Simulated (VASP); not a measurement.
Output of a VASP run:

OSZICAR:
```
       N       E                     dE             d eps       ncg     rms          rms(c)
DAV:   1     0.236995687252E+03    0.23700E+03   -0.16534E+04  7636   0.201E+03
DAV:   2    -0.151668551620E+02   -0.25216E+03   -0.24394E+03  7557   0.366E+02
DAV:   3    -0.288279673004E+02   -0.13661E+02   -0.13000E+02  7787   0.118E+02
DAV:   4    -0.290414696489E+02   -0.21350E+00   -0.20894E+00  7991   0.151E+01
DAV:   5    -0.290473648096E+02   -0.58952E-02   -0.58947E-02 10604   0.206E+00    0.207E+01
DAV:   6    -0.265847853691E+02    0.24626E+01   -0.42712E+01  7876   0.103E+02    0.231E+01
DAV:   7    -0.297994245934E+02   -0.32146E+01   -0.26319E+01  8993   0.134E+02    0.276E+01
DAV:   8    -0.247400562721E+02    0.50594E+01   -0.17583E+01  9203   0.587E+01    0.658E+00
DAV:   9    -0.249865226683E+02   -0.24647E+00   -0.10152E+00  9914   0.237E+01    0.543E+00
DAV:  10    -0.249294170621E+02    0.57106E-01   -0.60019E-01  8589   0.233E+01    0.324E+00
DAV:  11    -0.248872152978E+02    0.42202E-01   -0.17322E-01 10548   0.117E+01    0.141E+00
DAV:  12    -0.248887711960E+02   -0.15559E-02   -0.38971E-02 10548   0.238E+00    0.113E+00
DAV:  13    -0.248902113614E+02   -0.14402E-02   -0.62218E-03  8345   0.223E+00    0.337E-01
DAV:  14    -0.248903900367E+02   -0.17868E-03   -0.23396E-03 10599   0.845E-01    0.943E-02
DAV:  15    -0.248904484870E+02   -0.58450E-04   -0.22990E-04  8466   0.171E-01    0.110E-01
DAV:  16    -0.248904356686E+02    0.12818E-04   -0.81190E-05  9854   0.254E-01    0.256E-02
DAV:  17    -0.248904363340E+02   -0.66540E-06   -0.15774E-05  9398   0.495E-02    0.254E-02
DAV:  18    -0.248904356213E+02    0.71268E-06   -0.49130E-06  9418   0.616E-02    0.371E-03
DAV:  19    -0.248904354451E+02    0.17621E-06   -0.98452E-07  6481   0.101E-02    0.124E-03
DAV:  20    -0.248904354827E+02   -0.37616E-07   -0.33524E-08  4075   0.268E-03
   1 F= -.24890435E+02 E0= -.24890238E+02  d E =-.591332E-03  mag=     4.7992
```

File OUTCAR:
```
------------------------ aborting loop because EDIFF is reached ----------------------------------------
  FORCE on cell =-STRESS in cart. coord.  units (eV):
  Direction    XX          YY          ZZ          XY          YZ          ZX
  --------------------------------------------------------------------------------------
  Total        0.4460427      0.5674388      0.4460427      0.0000000      0.0000000      0.0000000
  in kB       16.1058572     20.4892693     16.1058572      0.0000000      0.0000000      0.0000000
  external PRESSURE =      17.5669946 kB  Pullay stress =       0.0000000 kB
  volume of cell :       44.37
      direct lattice vectors                 reciprocal lattice vectors
     3.540253681  0.000000000  0.000000000     0.282465634  0.000000000  0.000000000
     0.000000000  3.540253681  0.000000000     0.000000000  0.282465634  0.000000000
     0.000000000  0.000000000  3.540253681     0.000000000  0.000000000  0.282465634
 POSITION                                       TOTAL-FORCE (eV/Angst)
 -----------------------------------------------------------------------------------
      0.00000      0.00000      0.00000         0.000000      0.074526     -0.000000
      0.00000      1.77013      1.77013         0.000000      0.656456     -0.000000
      1.77013      0.15000      1.77013        -0.000000     -1.387439      0.000000
      1.77013      1.77013      0.00000         0.000000      0.656456     -0.000000
 -----------------------------------------------------------------------------------
    total drift:                                0.000000      0.000043      0.000005
  FREE ENERGIE OF THE ION-ELECTRON SYSTEM (eV)
  ---------------------------------------------------
  free  energy   TOTEN  =       -24.8904354827 eV

  energy  without entropy=      -24.8898441507  energy(sigma->0) =      -24.89023837

 total charge

# of ion       s       p       d       tot
------------------------------------------
    1        0.474   0.503   6.116   7.093
    2        0.509   0.516   8.328   9.353
    3        0.511   0.519   8.330   9.360
    4        0.509   0.516   8.328   9.353
--------------------------------------------------
tot          2.002   2.053  31.103  35.158

 magnetization (x)

# of ion       s       p       d       tot
------------------------------------------
    1        0.012   0.000   2.892   2.904
    2       -0.016  -0.044   0.700   0.641
    3       -0.016  -0.045   0.699   0.639
    4       -0.016  -0.044   0.700   0.641
--------------------------------------------------
tot         -0.035  -0.132   4.992   4.825
```
(Selected blocks of OUTCAR.)

**POSCAR**
```
Ni3Fe
1
    3.5402536811     0.0000000000     0.0000000000
    0.0000000000     3.5402536811     0.0000000000
    0.0000000000     0.0000000000     3.5402536811
Fe Ni
1 3
Direct
  0.0000000000   0.0000000000   0.0000000000
  0.0000000000   0.5000000000   0.5000000000
  0.5000000000   0.0423698451   0.5000000000
  0.5000000000   0.5000000000   0.0000000000
```

### Question
Reconstruct the remaining input files.

### Answer
Several could match; the one computed here: the input of the run itself, PBE GGA, plane waves, VASP's PBE PAW potentials (set 64).

INCAR:
```
SYSTEM=Ni3Fe
PREC=Accurate; ENCUT=480; LREAL=.FALSE.
LASPH=.TRUE.
EDIFF=1E-7; NELM=100; ALGO=Normal
LMAXMIX=4
ISMEAR=1; SIGMA=0.1
GGA=PE
MAGMOM=2.9 3*0.6
ISPIN=2
ISIF=2
LWAVE=.FALSE.; LCHARG=.FALSE.; LORBIT=10
```

KPOINTS:
```
K-points
0
Gamma
 8 8 8
```

POTCAR, in this order: Fe Ni (PBE.64 set). Program: vasp_std.

The compound is Ni3Fe in the L1_2 structure. This cell was strained or had an atom moved on purpose.
